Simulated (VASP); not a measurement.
Output of a VASP run:

OSZICAR:
```
       N       E                     dE             d eps       ncg     rms          rms(c)
DAV:   1     0.106824527618E+04    0.10682E+04   -0.40894E+04  2160   0.199E+03
DAV:   2    -0.216906114317E+01   -0.10704E+04   -0.10407E+04  2493   0.680E+02
DAV:   3    -0.151947069452E+03   -0.14978E+03   -0.14640E+03  3015   0.241E+02
DAV:   4    -0.162496083473E+03   -0.10549E+02   -0.10479E+02  3592   0.612E+01
DAV:   5    -0.163021037529E+03   -0.52495E+00   -0.52406E+00  3864   0.110E+01    0.275E+01
DAV:   6    -0.126592045354E+03    0.36429E+02   -0.64834E+01  3179   0.573E+01    0.668E+00
DAV:   7    -0.118331816696E+03    0.82602E+01   -0.45375E+00  2683   0.123E+01    0.371E+00
DAV:   8    -0.126175694882E+03   -0.78439E+01   -0.29266E+00  2529   0.100E+01    0.202E+00
DAV:   9    -0.119717663870E+03    0.64580E+01   -0.14693E+00  2338   0.820E+00    0.444E-01
DAV:  10    -0.120173279312E+03   -0.45562E+00   -0.44294E-01  2503   0.416E+00    0.502E-01
DAV:  11    -0.120027688610E+03    0.14559E+00   -0.58111E-02  3296   0.185E+00    0.359E-01
DAV:  12    -0.120228433818E+03   -0.20075E+00   -0.92513E-02  2350   0.247E+00    0.177E-01
DAV:  13    -0.120223941227E+03    0.44926E-02   -0.25279E-02  2632   0.108E+00    0.969E-02
DAV:  14    -0.120223720848E+03    0.22038E-03   -0.47221E-03  2472   0.557E-01    0.548E-02
DAV:  15    -0.120224098634E+03   -0.37779E-03   -0.52183E-04  3144   0.134E-01    0.388E-02
DAV:  16    -0.120227615381E+03   -0.35167E-02   -0.19412E-03  2390   0.367E-01    0.992E-03
DAV:  17    -0.120227838498E+03   -0.22312E-03   -0.14176E-04  2400   0.875E-02    0.895E-03
DAV:  18    -0.120227829631E+03    0.88674E-05   -0.12534E-05  3795   0.239E-02    0.840E-03
DAV:  19    -0.120227839313E+03   -0.96820E-05   -0.43190E-06  2600   0.134E-02    0.460E-03
DAV:  20    -0.120227836844E+03    0.24686E-05   -0.27926E-06  2947   0.129E-02    0.319E-03
DAV:  21    -0.120227839833E+03   -0.29886E-05   -0.48922E-06  2784   0.163E-02    0.112E-03
DAV:  22    -0.120227839912E+03   -0.79080E-07   -0.96989E-08  1536   0.284E-03
   1 F= -.12022784E+03 E0= -.12022784E+03  d E =0.000000E+00
       N       E                     dE             ncg
       N       E                     dE             ncg
       N       E                     dE             ncg
```

OUTCAR:
```
------------------------ aborting loop because EDIFF is reached ----------------------------------------
  FORCE on cell =-STRESS in cart. coord.  units (eV):
  Direction    XX          YY          ZZ          XY          YZ          ZX
  --------------------------------------------------------------------------------------
  Total       -0.0014581     -0.0014581     -0.0617343      0.0000000     -0.0000000     -0.0000000
  in kB       -0.0196958     -0.0196958     -0.8338915      0.0000000     -0.0000000     -0.0000000
  external PRESSURE =      -0.2910944 kB  Pullay stress =       0.0000000 kB
  volume of cell :      118.61
      direct lattice vectors                 reciprocal lattice vectors
     5.473075284  0.000000000  0.000000000     0.182712634  0.000000000  0.000000000
     0.000000000  5.473075284  0.000000000     0.000000000  0.182712634  0.000000000
     0.000000000  0.000000000  3.959721540     0.000000000  0.000000000  0.252543011
 POSITION                                       TOTAL-FORCE (eV/Angst)
 -----------------------------------------------------------------------------------
      0.00000      2.73654      1.97986         0.000000      0.000000     -0.000000
      2.73654      0.00000      1.97986         0.000000      0.000000     -0.000000
      2.73654      2.73654      0.00000         0.000000      0.000000     -0.000000
      0.00000      0.00000      0.00000         0.000000      0.000000     -0.000000
      4.40114      3.80847      0.00000         0.000161     -0.000161      0.000000
      1.07194      1.66460      0.00000        -0.000161      0.000161     -0.000000
      1.66460      4.40114      0.00000         0.000161      0.000161     -0.000000
      3.80847      1.07194      0.00000        -0.000161     -0.000161      0.000000
      0.00000      0.00000      1.97986         0.000000      0.000000     -0.000000
      2.73654      2.73654      1.97986         0.000000      0.000000     -0.000000
 -----------------------------------------------------------------------------------
    total drift:                                0.000000     -0.000000     -0.000000
  FREE ENERGIE OF THE ION-ELECTRON SYSTEM (eV)
  ---------------------------------------------------
  free  energy   TOTEN  =      -120.2278399116 eV

  energy  without entropy=     -120.2278399116  energy(sigma->0) =     -120.22783991

 total charge

# of ion       s       p       d       tot
------------------------------------------
    1        0.033   5.980   0.000   6.013
    2        0.033   5.980   0.000   6.013
    3        2.208   6.152   1.929  10.289
    4        2.208   6.152   1.929  10.289
    5        1.574   3.531   0.000   5.104
    6        1.574   3.531   0.000   5.104
    7        1.574   3.531   0.000   5.104
    8        1.574   3.531   0.000   5.104
    9        1.572   3.529   0.000   5.101
   10        1.572   3.529   0.000   5.101
--------------------------------------------------
tot         13.921  45.444   3.858  63.224
```
(Selected blocks of OUTCAR.)

### POSCAR
```
NaNbO3
1
    5.4730752835     0.0000000000     0.0000000000
    0.0000000000     5.4730752835     0.0000000000
   -0.0000000000     0.0000000000     3.9597215396
Na Nb O
2 2 6
Direct
  0.0000000000   0.5000000000   0.5000000000
  0.5000000000   0.0000000000   0.5000000000
  0.5000000000   0.5000000000   0.0000000000
  0.0000000000   0.0000000000   0.0000000000
  0.8041438800   0.6958561200   0.0000000000
  0.1958561200   0.3041438800   1.0000000000
  0.3041438800   0.8041438800   0.0000000000
  0.6958561200   0.1958561200   1.0000000000
  0.0000000000   0.0000000000   0.5000000000
  0.5000000000   0.5000000000   0.5000000000
```

Task: Reconstruct the remaining input files.

Result: Several could match; the one computed here: the input of the run itself, r2SCAN meta-GGA, plane waves, VASP's PBE PAW potentials (set 64).

KPOINTS_OPT:
```
k-points along high-symmetry lines
6
Line-mode
Reciprocal
  0.000000   0.000000   0.000000 ! GAMMA
  0.000000   0.500000   0.000000 ! X

  0.000000   0.500000   0.000000 ! X
  0.500000   0.500000   0.000000 ! M

  0.500000   0.500000   0.000000 ! M
  0.000000   0.000000   0.000000 ! GAMMA

  0.000000   0.000000   0.000000 ! GAMMA
  0.000000   0.000000   0.500000 ! Z

  0.000000   0.000000   0.500000 ! Z
  0.000000   0.500000   0.500000 ! R

  0.000000   0.500000   0.500000 ! R
  0.500000   0.500000   0.500000 ! A

  0.500000   0.500000   0.500000 ! A
  0.000000   0.000000   0.500000 ! Z

  0.000000   0.500000   0.000000 ! X
  0.000000   0.500000   0.500000 ! R

  0.500000   0.500000   0.000000 ! M
  0.500000   0.500000   0.500000 ! A
```

INCAR:
```
LASPH=T   # aspherical one-centre terms
LMIXTAU=T
ISMEAR=-5   # tetrahedra, Bloechl
LREAL=F
ALGO=Normal   # blocked Davidson
ENCUT=520
PREC=Accurate
NELM=100   # most electronic steps
LEFG=T
NEDOS=601
LORBIT=11
LCHARG=F
ISIF=2
METAGGA=R2SCAN
SYSTEM=NaNbO3
LWAVE=F
LMAXMIX=4
EDIFF=1E-7   # SCF stop (eV)
```

File KPOINTS:
```
Automatic mesh
0
G
 5 5 6
```

POTCAR, in this order: Na_pv Nb_sv O (PBE.64 set). Program: vasp_std.

The structure comes from a computed database's NaNbO3 entry (P4/mbm); how it stands against other phases isn't given here. It was relaxed first.
